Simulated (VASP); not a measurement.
Take BN (zinc blende), against free atoms with fixed spin and no zero-point term, in VASP with PAW potentials, and its cohesive energy.

**Question.** One run gives 6.83 eV/atom. Which level is it?
(A) SCAN
(B) PBEsol
(C) LDA

**Answer.** A, SCAN.  The others give 8.12 (LDA), 7.39 (PBEsol).

Only levels that ran to the end are used. Left out are those held back, those with too coarse a band path, GW runs whose mesh misses a band edge, hybrids' fits of cells that aren't cubic and levels without matching references; a question may draw on a part of the rest.
